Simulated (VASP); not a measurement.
A 70-atom supercell of SiC (4h) holds Si vacancy with a neighbouring C vacancy in charge state +1. It is relaxed twice with PBE, with the total moment held at 1 and at 3 μB, and each relaxed structure then gets a single HSE06 calculation at the same moment, with the atoms held fixed. All values below come from HSE06 screened hybrid, VASP's PBE PAW potentials (set 64) (plane waves; VASP). Numerical set-up: PREC = Normal, LREAL = Auto, ISYM = 0, NELECT = 279.0, EDIFF = 1E-5, 400 eV cut-off, 1×1×1 Γ-centred mesh, Gaussian smearing of 0.050 eV, potentials Si C.

The cell is charged, with a uniform compensating background. The supercell is sampled at Γ alone, which is coarse: total energies, pressure and levels can be off, energies of defects by several tenths of an eV.

### Question
Which spin state lies lower, and by how much?

### Answer
The state with 1 μB lies lower, by 0.55 eV.

The cell is a supercell with a defect, built from SiC (4h). The cell's shape comes from a PBE relaxation.
